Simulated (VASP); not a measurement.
Calculation: PBE GGA, VASP's PBE PAW potentials (set 64) (plane waves; VASP).

The input files of a VASP run:

INCAR:
```
# general
SYSTEM =NbN
PREC   =Accurate
ENCUT  =520
LREAL  =.False.
LASPH  =.True.   # aspherical one-centre terms

# electronic loop
EDIFF  =1E-6
NELM   =100
ALGO   =Normal
LMAXMIX=4   # l cut-off of mixed one-centre charges

# smearing
ISMEAR =1   # Methfessel-Paxton
SIGMA  =0.1   # width (eV)

# functional
GGA    =PE   # PBE

# ions
ISIF   =2   # forces and stress, cell fixed

# output
LWAVE  =.False.
LCHARG =.False.
```

KPOINTS:
```
Automatic mesh
0
Gamma
13 13 13
0 0 0
```

### POSCAR
```
NbN
1
    0.0000000000     2.1950000000     2.1950000000
    2.1950000000     0.0000000000     2.1950000000
    2.1950000000     2.1950000000     0.0000000000
Nb N
1 1
Direct
  0.0000000000   0.0000000000   0.0000000000
  0.5000000000   0.5000000000   0.5000000000
```

POTCAR, in this order: Nb_sv N (PBE.64 set). Program: vasp_std.

The run wrote:

**OSZICAR**
```
       N       E                     dE             d eps       ncg     rms          rms(c)
DAV:   1     0.166740363200E+03    0.16674E+03   -0.10514E+04  2184   0.146E+03
DAV:   2    -0.142646138281E+02   -0.18100E+03   -0.17456E+03  2539   0.502E+02
DAV:   3    -0.234368352441E+02   -0.91722E+01   -0.86853E+01  3107   0.959E+01
DAV:   4    -0.239620832334E+02   -0.52525E+00   -0.52380E+00  3239   0.226E+01
DAV:   5    -0.239798794193E+02   -0.17796E-01   -0.17787E-01  3253   0.326E+00    0.129E+01
DAV:   6    -0.206835818542E+02    0.32963E+01   -0.15716E+01  3517   0.385E+01    0.459E+00
DAV:   7    -0.205475066711E+02    0.13608E+00   -0.81872E-01  3111   0.101E+01    0.277E+00
DAV:   8    -0.205361604426E+02    0.11346E-01   -0.17962E-01  2997   0.464E+00    0.854E-01
DAV:   9    -0.205324139636E+02    0.37465E-02   -0.35085E-02  3015   0.193E+00    0.457E-01
DAV:  10    -0.205326177320E+02   -0.20377E-03   -0.21504E-03  3239   0.598E-01    0.164E-01
DAV:  11    -0.205325034201E+02    0.11431E-03   -0.72796E-04  2791   0.273E-01    0.395E-02
DAV:  12    -0.205325016870E+02    0.17330E-05   -0.41151E-05  2946   0.780E-02    0.846E-03
DAV:  13    -0.205325019409E+02   -0.25386E-06   -0.24353E-06  2297   0.229E-02
   1 F= -.20532502E+02 E0= -.20532707E+02  d E =0.615666E-03
```

OUTCAR:
```
------------------------ aborting loop because EDIFF is reached ----------------------------------------
  FORCE on cell =-STRESS in cart. coord.  units (eV):
  Direction    XX          YY          ZZ          XY          YZ          ZX
  --------------------------------------------------------------------------------------
  Total        0.8096873      0.8096873      0.8096873     -0.0000000      0.0000000      0.0000000
  in kB       61.3330210     61.3330210     61.3330210     -0.0000000      0.0000000      0.0000000
  external PRESSURE =      61.3330210 kB  Pullay stress =       0.0000000 kB
  volume of cell :       21.15
      direct lattice vectors                 reciprocal lattice vectors
     0.000000000  2.195000000  2.195000000    -0.227790433  0.227790433  0.227790433
     2.195000000  0.000000000  2.195000000     0.227790433 -0.227790433  0.227790433
     2.195000000  2.195000000  0.000000000     0.227790433  0.227790433 -0.227790433
  FREE ENERGIE OF THE ION-ELECTRON SYSTEM (eV)
  ---------------------------------------------------
  free  energy   TOTEN  =       -20.5325019409 eV

  energy  without entropy=      -20.5331176066  energy(sigma->0) =      -20.53270716
```
(Selected blocks of OUTCAR.)

The compound is NbN in the rock salt structure, the cubic δ form, which competes with hexagonal ones. The cell was not relaxed at this level. VASP warned that the highest band is occupied, so more bands are needed.
